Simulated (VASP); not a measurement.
# Hg3P2S2 (P1) in VASP: single point with revPBE

Aim: the single point of Hg3P2S2 with revPBE.

Everything below comes from runs of VASP 6.6.1. Logs are shortened: lines on timing, memory, paths and dates and some standing lists are left out, and cuts for length are marked.

## Step 1: The cell of the first run

The typed cell holds 14 atoms: a = 7.185 Å, b = 7.185 Å, c = 7.185 Å, α = 109.47°, β = 109.47°, γ = 109.47°.

## Step 2: Single point, revPBE

The input, INCAR:

```
PREC = Accurate
ENCUT = 520
EDIFF = 1E-6
ISMEAR = -1
SIGMA = 0.1
LREAL = False
LASPH = True
NELM = 80
ALGO = Normal
ISIF = 2
LWAVE = False
LCHARG = False
GGA = RE
NBANDS = 71
```

The input, KPOINTS:

```
Automatic mesh
0
Gamma
  3 3 3
```

The input, POSCAR:

```
Hg3P2S2
1.0
   -4.1483760000      4.1483760000      4.1483760000
    4.1483760000     -4.1483760000      4.1483760000
    4.1483760000      4.1483760000     -4.1483760000
P S Hg
4 4 6
Direct
    0.0771174069      0.0793306827      0.0815182857
    0.5002760116      0.0030513145      0.4100595028
    0.4247447676      0.4996773436      0.0039664919
   -0.0085087514      0.4154477559      0.4972531420
    0.5833130844      0.5834222838      0.5805194611
    0.4979532955      0.0006309698      0.9231954866
    0.9154408858      0.4979531749     -0.0054804579
    0.0089165013      0.9281360947      0.5055982148
    0.2518798923      0.5805834621      0.3285230172
    0.7485006181      0.9204207864      0.1725900690
    0.3262111487      0.2493033418      0.5775106933
    0.1700800506      0.7482299097      0.9224834007
    0.5801819796      0.3306927819      0.2506846053
    0.9232312838      0.1695336922      0.7487079281
```

Potentials or basis: VASP PAW PBE potentials, release 64 (P, S, Hg).

The run is started by

```console
$ cat potpaw_PBE.64/P/POTCAR potpaw_PBE.64/S/POTCAR potpaw_PBE.64/Hg/POTCAR > POTCAR
$ mpirun -np 1 vasp_std > vasp.out
```

OUTCAR:

```text
PREC = Accurate
   ENCUT = 520
   EDIFF = 1E-6
   ISMEAR = -1
   LREAL = False
   LASPH = True
   NELM = 80
   ISIF = 2
   GGA = RE

 ion  position               nearest neighbor table
   1  0.077  0.079  0.082-  10 2.65  14 2.67  12 2.68  11 2.96   9 2.99  13 3.01
   2  0.500  0.003  0.410-  11 2.68   9 2.69  14 2.70  10 2.92  13 2.92  12 2.92
   3  0.425  0.500  0.004-  13 2.62  10 2.65  11 2.68   9 2.97  14 3.00  12 3.01
   4  0.991  0.415  0.497-  13 2.61  12 2.68   9 2.71  10 2.96  14 2.96  11 3.00
   5  0.583  0.583  0.581-  13 2.45   9 2.45  11 2.48
   6  0.498  0.001  0.923-  13 2.43  12 2.44  10 2.45
   7  0.915  0.498  0.995-  12 2.43  14 2.46   9 2.49
   8  0.009  0.928  0.506-  11 2.39  14 2.42  10 2.47
   9  0.252  0.581  0.329-   5 2.45   7 2.49   2 2.69   4 2.71   3 2.97   1 2.99  12 3.46  13 3.48
                            11 3.49  14 3.50
  10  0.749  0.920  0.173-   6 2.45   8 2.47   3 2.65   1 2.65   2 2.92   4 2.96  14 3.47  11 3.48
                            12 3.48  13 3.49
  11  0.326  0.249  0.578-   8 2.39   5 2.48   3 2.68   2 2.68   1 2.96   4 3.00  14 3.46  10 3.48
                             9 3.49  13 3.50
  12  0.170  0.748  0.922-   7 2.43   6 2.44   1 2.68   4 2.68   2 2.92   3 3.01   9 3.46  14 3.48
                            10 3.48  13 3.51
  13  0.580  0.331  0.251-   6 2.43   5 2.45   4 2.61   3 2.62   2 2.92   1 3.01   9 3.48  10 3.49
                            11 3.50  12 3.51
  14  0.923  0.170  0.749-   8 2.42   7 2.46   1 2.67   2 2.70   4 2.96   3 3.00  11 3.46  10 3.47
                            12 3.48   9 3.50

  LATTYP: Found a body centered cubic cell.
 ALAT       =     8.2967520000

  Lattice vectors:

 A1 = (  -4.1483760000,   4.1483760000,   4.1483760000)
 A2 = (   4.1483760000,  -4.1483760000,   4.1483760000)
 A3 = (   4.1483760000,   4.1483760000,  -4.1483760000)

Analysis of symmetry for initial positions (statically):
=====================================================================
 Subroutine PRICEL returns:
 Original cell was already a primitive cell.

 Routine SETGRP: Setting up the symmetry group for a
 body centered cubic supercell.

 Subroutine GETGRP returns: Found  1 space group operations
 (whereof  1 operations were pure point group operations)
 out of a pool of 48 trial point group operations.

The static configuration has the point symmetry C_1 .

Analysis of symmetry for dynamics (positions and initial velocities):
=====================================================================
 Subroutine PRICEL returns:
 Original cell was already a primitive cell.

 Routine SETGRP: Setting up the symmetry group for a
 body centered cubic supercell.

 Subroutine GETGRP returns: Found  1 space group operations
 (whereof  1 operations were pure point group operations)
 out of a pool of 48 trial point group operations.

The dynamic configuration has the point symmetry C_1 .

 Subroutine INISYM returns: Found  1 space group operations
 (whereof  1 operations are pure point group operations),
 and found     1 'primitive' translations

----------------------------------------------------------------------------------------

                                     Primitive cell

  volume of cell :     285.5580

  direct lattice vectors                    reciprocal lattice vectors
    -4.148376000  4.148376000  4.148376000     0.000000000  0.120529094  0.120529094
     4.148376000 -4.148376000  4.148376000     0.120529094  0.000000000  0.120529094
     4.148376000  4.148376000 -4.148376000     0.120529094  0.120529094  0.000000000

  length of vectors
     7.185198001  7.185198001  7.185198001     0.170453879  0.170453879  0.170453879

  position of ions in fractional coordinates (direct lattice)
     0.077117407  0.079330683  0.081518286
     0.500276012  0.003051314  0.410059503
     0.424744768  0.499677344  0.003966492
     0.991491249  0.415447756  0.497253142
     0.583313084  0.583422284  0.580519461
     0.497953295  0.000630970  0.923195487
     0.915440886  0.497953175  0.994519542
     0.008916501  0.928136095  0.505598215
     0.251879892  0.580583462  0.328523017
     0.748500618  0.920420786  0.172590069
     0.326211149  0.249303342  0.577510693
     0.170080051  0.748229910  0.922483401
     0.580181980  0.330692782  0.250684605
     0.923231284  0.169533692  0.748707928

  ion indices of the primitive-cell ions
   primitive index   ion index
[... 35 lines left out ...]

 Subroutine IBZKPT returns following result:
 ===========================================

 Found     14 irreducible k-points:

 Following reciprocal coordinates:
            Coordinates               Weight
  0.000000  0.000000  0.000000      1.000000
  0.333333  0.000000  0.000000      2.000000
  0.000000  0.333333  0.000000      2.000000
  0.000000  0.000000  0.333333      2.000000
  0.333333  0.000000 -0.333333      2.000000
  0.333333 -0.333333  0.000000      2.000000
  0.000000  0.333333 -0.333333      2.000000
  0.333333  0.333333  0.000000      2.000000
  0.000000  0.333333  0.333333      2.000000
  0.333333  0.000000  0.333333      2.000000
 -0.333333 -0.333333 -0.333333      2.000000
 -0.333333  0.333333  0.333333      2.000000
  0.333333 -0.333333  0.333333      2.000000
  0.333333  0.333333 -0.333333      2.000000
   k-points           NKPTS =     14   k-points in BZ     NKDIM =     14   number of bands    NBANDS=     71
   number of dos      NEDOS =    301   number of ions     NIONS =     14
   total plane-waves  NPLWV = 157464
   dimension x,y,z NGX =    54 NGY =   54 NGZ =   54
   dimension x,y,z NGXF=   108 NGYF=  108 NGZF=  108
   ions per type =               4   4   6
   NGX,Y,Z   is equivalent  to a cutoff of  12.49, 12.49, 12.49 a.u.
   NGXF,Y,Z  is equivalent  to a cutoff of  24.99, 24.99, 24.99 a.u.
 SYSTEM =  unknown system
   PREC   = accura    normal or accurate (medium, high low for compatibility)
   ISTART =      0    job   : 0-new  1-cont  2-samecut
   ICHARG =      2    charge: 1-file 2-atom 10-const
   ISPIN  =      1    spin polarized calculation?
   LNONCOLLINEAR =      F non collinear calculations
   LSORBIT =      F    spin-orbit coupling
   LASPH  =      T    aspherical Exc in radial PAW
   ENCUT  =  520.0 eV  38.22 Ry    6.18 a.u.  13.36 13.36 13.36*2*pi/ulx,y,z
   NELM   =     80;   NELMIN=  2; NELMDL= -5     # of ELM steps
   EDIFF  = 0.1E-05   stopping-criterion for ELM
   LREAL  =      F    real-space projection
   EDIFFG = 0.1E-04   stopping-criterion for IOM
   NSW    =      0    number of steps for IOM
   IBRION =     -1    ionic relax: 0-MD 1-quasi-New 2-CG
   NFREE  =      0    steps in history (QN), initial steepest desc. (CG)
   ISIF   =      2    stress and relaxation
   ISYM   =      2    0-nonsym 1-usesym 2-fastsym
   POTIM  = 0.5000    time-step for ionic-motion
   TEBEG  =    0.0;   TEEND  =   0.0 temperature during run
   PSTRESS=    0.0 pullay stress
   NELECT =     116.0000    total number of electrons
   NUPDOWN=      -1.0000    fix difference up-down
   EMIN   =  10.00;   EMAX   =-10.00  energy-range for DOS
   EFERMI =   0.00;   METHOD = LEGACY
   ISMEAR =    -1;   SIGMA  =   0.10  broadening in eV -4-tet -1-fermi 0-gaus
   EFERMI_NEDOS =   21; number of points for ismear=-14 and -15
   IALGO  =     38    algorithm
   IMIX   =      4    mixing-type and parameters
     AMIX     =   0.40;   BMIX     =  1.00
     AMIX_MAG =   1.60;   BMIX_MAG =  1.00
  volume/ion in A,a.u.               =      20.40       137.65
  Fermi-wavevector in a.u.,A,eV,Ry     =   1.212447  2.291192 20.000937  1.470027
  Thomas-Fermi vector in A             =   2.347931
   LORBIT       =      0    0 simple, 1 ext, 2 COOP (PROOUT), +10 PAW based schemes
   GGA     = RE    functional components
   LHFCALC =     F    Hartree Fock is set to
   AEXX    =    0.0000 exact exchange contribution
   IVDW    =     0    specifies the selected vdW correction
   LEPSILON=     F    determine dielectric tensor
   LRPA    =     F    only Hartree local field effects (RPA)
 non-spin polarized calculation
  energy-cutoff  :      520.00
  volume of cell :      285.56
 maximum number of plane-waves:      7707
 NGX is ok and might be reduce to    54
   NGX = 27   NGY = 27   NGZ = 27

 number of electron     115.9999999 magnetization

 Free energy of the ion-electron system (eV)
  ---------------------------------------------------
  ext. energy  EPLUGINS =         0.00000000
  ---------------------------------------------------
  free energy    TOTEN  =       -25.16828501 eV

  energy without entropy =      -24.85755183  energy(sigma->0) =      -25.01291842

 E-fermi :   4.5428     XC(G=0): -10.4145

 val. band max:        4.5198096324   @ k =  -0.3333  -0.3333  -0.3333
 cond. band min:       4.6288788062   @ k =   0.3333   0.0000   0.3333
 fundamental gap:      0.1090691737
 Fermi energy:         4.5427647224

 k-point     1 :       0.0000    0.0000    0.0000
  band No.  band energies     occupation
      1      -9.8623      2.00000
      2      -8.9388      2.00000
      3      -8.8118      2.00000
      4      -8.7868      2.00000
      5      -6.7753      2.00000
      6      -5.6414      2.00000
[... 1011 lines left out ...]
     69       9.4451      0.00000
     70       9.9680      0.00000
 [bands above 70 left out]

------------------------ aborting loop because EDIFF is reached ----------------------------------------

  FORCE on cell =-STRESS in cart. coord.  units (eV):
  Direction    XX          YY          ZZ          XY          YZ          ZX
  --------------------------------------------------------------------------------------
  -------------------------------------------------------------------------------------
  Total       18.3084390     17.9722118     17.7282810     -0.0778613      0.0665210     -0.1012979
  in kB      102.7229707    100.8365038     99.4678837     -0.4368555      0.3732287     -0.5683509
  external PRESSURE =     101.0091194 kB  Pullay stress =       0.0000000 kB

 VOLUME and BASIS-vectors are now :
 -----------------------------------------------------------------------------
  energy-cutoff  :      520.00
  volume of cell :      285.56
      direct lattice vectors                 reciprocal lattice vectors
    -4.148376000  4.148376000  4.148376000     0.000000000  0.120529094  0.120529094
     4.148376000 -4.148376000  4.148376000     0.120529094  0.000000000  0.120529094
     4.148376000  4.148376000 -4.148376000     0.120529094  0.120529094  0.000000000

 POSITION                                       TOTAL-FORCE (eV/Angst)
 -----------------------------------------------------------------------------------
      0.34735      0.32899      0.31084        -0.038775     -0.088430     -0.081425
     -0.36159      3.76376      0.38691         0.113973      0.225371     -0.215027
      0.32730     -0.29439      3.81840        -0.049711      0.002148      0.152434
     -0.32685      4.45244      3.77372         0.039170      0.038768      0.304810
      2.40867      2.40776      2.43184         0.810903      0.697583      0.424547
      1.76668      5.89284     -1.76145        -0.933380     -0.895555      0.696056
      2.39374      5.85754      1.73765         0.637912     -0.479865     -0.833558
      5.91068     -1.71586      1.78984        -1.020146      0.759362     -1.124477
      2.72642     -0.00075      2.09053         0.659019     -0.178481     -0.114889
      1.42916      0.00278      6.20735        -0.739976      0.069387      0.010195
      2.07669      2.71477     -0.00828         0.104217      0.689711      0.742241
      6.22519      1.42842     -0.01731        -0.075602     -0.691650      0.104887
      0.00496      2.07491      2.73872         0.105108     -0.101998      0.645848
     -0.02070      6.23254      1.42728         0.387288     -0.046351     -0.711641
 -----------------------------------------------------------------------------------
    total drift:                                0.000146      0.000205      0.000125

  FREE ENERGIE OF THE ION-ELECTRON SYSTEM (eV)
  ---------------------------------------------------
  free  energy   TOTEN  =       -25.1682850121 eV

  energy  without entropy=      -24.8575518340  energy(sigma->0) =      -25.01291842
```

It took 6.1 min on 1 thread of Intel Xeon Platinum 8559C (Emerald Rapids), shared host; peak memory 0.52 GiB.

What came out:

```yaml
Free_energy: -25.1683 eV
Pressure: 10.1 GPa
Largest_force: 1.698 eV/Å
Band_gap_on_the_k_mesh: zero (bands 58 and 59 overlap by 0.55 eV)
```

Forces in eV/Å, atoms in the order of the input:
```
P   -0.039 -0.088 -0.081
P    0.114  0.225 -0.215
P   -0.050  0.002  0.152
P    0.039  0.039  0.305
S    0.811  0.698  0.425
S   -0.933 -0.896  0.696
S    0.638 -0.480 -0.834
S   -1.020  0.759 -1.124
Hg   0.659 -0.178 -0.115
Hg  -0.740  0.069  0.010
Hg   0.104  0.690  0.742
Hg  -0.076 -0.692  0.105
Hg   0.105 -0.102  0.646
Hg   0.387 -0.046 -0.712
```

Stress tensor (GPa, compression positive):
```
10.27 -0.04 -0.06
-0.04 10.08  0.04
-0.06  0.04  9.95
```

Caveat: the cell stands under pressure; the PAW data sets were made with another functional, which shifts forces and pressure a little; spin-orbit coupling is left out, which moves the levels of the heavy elements.

The gap in the log of VASP goes by the Fermi energy; the results here count the filled bands.